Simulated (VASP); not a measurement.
All values below come from PBE GGA, VASP's PBE PAW potentials (set 64) (plane waves; VASP).

VASP input:

**INCAR**
```
# general
SYSTEM = MgH2
PREC   = Accurate
ENCUT  = 300
LREAL  = .False.
LASPH  = .True.

# electronic loop
EDIFF  = 1E-6
NELM   = 100
ALGO   = Normal

# smearing
ISMEAR = -1
SIGMA  = 0.01

# functional
GGA    = PE

# ions
ISIF   = 2

# output
LWAVE  = .False.
LCHARG = .False.
```

File POSCAR:
```
MgH2
1
    4.4766900000     0.0000000000     0.0000000000
    0.0000000000     4.4766900000     0.0000000000
    0.0000000000     0.0000000000     2.9925400000
Mg H
2 4
Direct
  0.4896600000   0.5033260000   0.5013190000
  0.0002460000  -0.0037580000   0.0065020000
  0.6922210000   0.6957430000   0.0033580000
  0.3041260000   0.2995850000  -0.0096830000
  0.8144790000   0.1987370000   0.4923160000
  0.1992680000   0.8063670000   0.5061880000
```

File KPOINTS:
```
K-points
0
G
  6 6 9
0 0 0
```

POTCAR, in this order: Mg H (PBE.64 set). Program: vasp_std.

Question: Estimate the energy per atom (σ→0), largest force.

Answer: 
```json
{
  "energy per atom (σ→0)": "-2.928 eV/atom",
  "largest_force": "0.01410 Ry/bohr"
}
```

**OSZICAR**
```
...
DAV:   6    -0.178782081636E+02    0.88287E+00   -0.67436E-01  2864   0.492E+00    0.339E+00
DAV:   7    -0.175612718583E+02    0.31694E+00   -0.94400E-01  3104   0.625E+00    0.510E-01
DAV:   8    -0.175697226455E+02   -0.84508E-02   -0.18600E-02  2920   0.105E+00    0.961E-02
DAV:   9    -0.175696115131E+02    0.11113E-03   -0.79181E-04  3880   0.204E-01    0.203E-02
DAV:  10    -0.175696379501E+02   -0.26437E-04   -0.41481E-05  2944   0.556E-02    0.101E-02
DAV:  11    -0.175696364780E+02    0.14720E-05   -0.73432E-06  3464   0.155E-02    0.149E-03
DAV:  12    -0.175696364936E+02   -0.15523E-07   -0.31746E-07  1632   0.491E-03
   1 F= -.17569636E+02 E0= -.17569636E+02  d E =-.394931E-11
```

The structure comes from a computed database's MgH2 entry; how it stands against other phases isn't given here. The cell was not relaxed at this level, atoms are displaced from their ideal sites.
